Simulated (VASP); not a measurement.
Output of a VASP run:

File OSZICAR:
```
       N       E                     dE             d eps       ncg     rms          rms(c)
DAV:   1     0.503033734720E+03    0.50303E+03   -0.22447E+04  1552   0.214E+03
DAV:   2     0.246851444990E+02   -0.47835E+03   -0.46385E+03  1853   0.583E+02
DAV:   3    -0.244497127627E+02   -0.49135E+02   -0.48978E+02  1607   0.181E+02
DAV:   4    -0.259480871547E+02   -0.14984E+01   -0.14960E+01  1903   0.346E+01
DAV:   5    -0.259889324858E+02   -0.40845E-01   -0.40833E-01  1851   0.540E+00    0.111E+01
DAV:   6    -0.229396626561E+02    0.30493E+01   -0.10998E+01  2215   0.438E+01    0.481E+00
DAV:   7    -0.228628841062E+02    0.76779E-01   -0.52962E-01  2007   0.621E+00    0.240E+00
DAV:   8    -0.228196894885E+02    0.43195E-01   -0.11653E-01  2226   0.432E+00    0.396E-01
DAV:   9    -0.228202631898E+02   -0.57370E-03   -0.19115E-02  2313   0.162E+00    0.148E-01
DAV:  10    -0.228206370478E+02   -0.37386E-03   -0.25615E-03  1841   0.442E-01    0.886E-02
DAV:  11    -0.228208388518E+02   -0.20180E-03   -0.30643E-04  1669   0.154E-01    0.274E-02
DAV:  12    -0.228208486238E+02   -0.97720E-05   -0.35704E-05  2059   0.677E-02    0.977E-03
DAV:  13    -0.228208486631E+02   -0.39278E-07   -0.91623E-06  1706   0.398E-02
   1 F= -.22820849E+02 E0= -.22820849E+02  d E =-.340342E-17
```

### OUTCAR
```
------------------------ aborting loop because EDIFF is reached ----------------------------------------
  FORCE on cell =-STRESS in cart. coord.  units (eV):
  Direction    XX          YY          ZZ          XY          YZ          ZX
  --------------------------------------------------------------------------------------
  Total       -0.0464461     -0.0464461      0.1152275      0.0000000     -0.0000000      0.0000000
  in kB       -1.0410022     -1.0410022      2.5826069      0.0000000     -0.0000000      0.0000000
  external PRESSURE =       0.1668675 kB  Pullay stress =       0.0000000 kB
  volume of cell :       71.48
      direct lattice vectors                 reciprocal lattice vectors
    -2.079367209  2.079367209  4.133196427     0.000000000  0.240457769  0.120971749
     2.079367209 -2.079367209  4.133196427     0.240457769  0.000000000  0.120971749
     2.079367209  2.079367209 -4.133196427     0.240457769  0.240457769  0.000000000
 POSITION                                       TOTAL-FORCE (eV/Angst)
 -----------------------------------------------------------------------------------
      0.00000      0.00000      0.00000        -0.000000     -0.000000     -0.000000
      0.00000      0.00000      6.35721         0.000000      0.000000      0.012433
      0.00000      0.00000      1.90918         0.000000      0.000000     -0.012433
      0.00000      2.07937      0.00000        -0.000000     -0.000000     -0.000000
      2.07937      0.00000      0.00000        -0.000000     -0.000000      0.000000
 -----------------------------------------------------------------------------------
    total drift:                                0.000000      0.000000      0.000000
  FREE ENERGIE OF THE ION-ELECTRON SYSTEM (eV)
  ---------------------------------------------------
  free  energy   TOTEN  =       -22.8208486631 eV

  energy  without entropy=      -22.8208486631  energy(sigma->0) =      -22.82084866
```
(Selected blocks of OUTCAR.)

**POSCAR**
```
SnF4
1
   -2.0793672091     2.0793672091     4.1331964269
    2.0793672091    -2.0793672091     4.1331964269
    2.0793672091     2.0793672091    -4.1331964269
Sn F
1 4
Direct
  1.0000000000   1.0000000000   0.0000000000
  0.7690431012   0.7690431012   1.0000000000
  0.2309568988   0.2309568988   1.0000000000
  0.5000000000   1.0000000000   0.5000000000
  1.0000000000   0.5000000000   0.5000000000
```

Question: Write an INCAR and KPOINTS that could have produced this output.

Answer: This is not unique; one that fits is the input of the run itself, PBE GGA, plane waves, VASP's PBE PAW potentials (set 64).

INCAR:
```
ALGO = Normal
EDIFF = 1E-6
ENCUT = 500
GGA = PE
ISMEAR = 0
LASPH = .True.
LCHARG = .False.
LMAXMIX = 4
LREAL = .False.
LWAVE = .True.
NELM = 100
PREC = Accurate
SIGMA = 0.05
SYSTEM = SnF4
```

KPOINTS:
```
Automatic mesh
0
Gamma
6 6 6
0 0 0
```

POTCAR, in this order: Sn_d F (PBE.64 set). Program: vasp_std.

Without a dispersion term in the relaxation, distances and binding between the weakly bound layers, chains or molecules are unreliable, and so is what depends on them.

The structure comes from a computed database's SnF4 entry (I4/mmm); how it stands against other phases isn't given here. It was relaxed first, which changed the volume by +11 %.
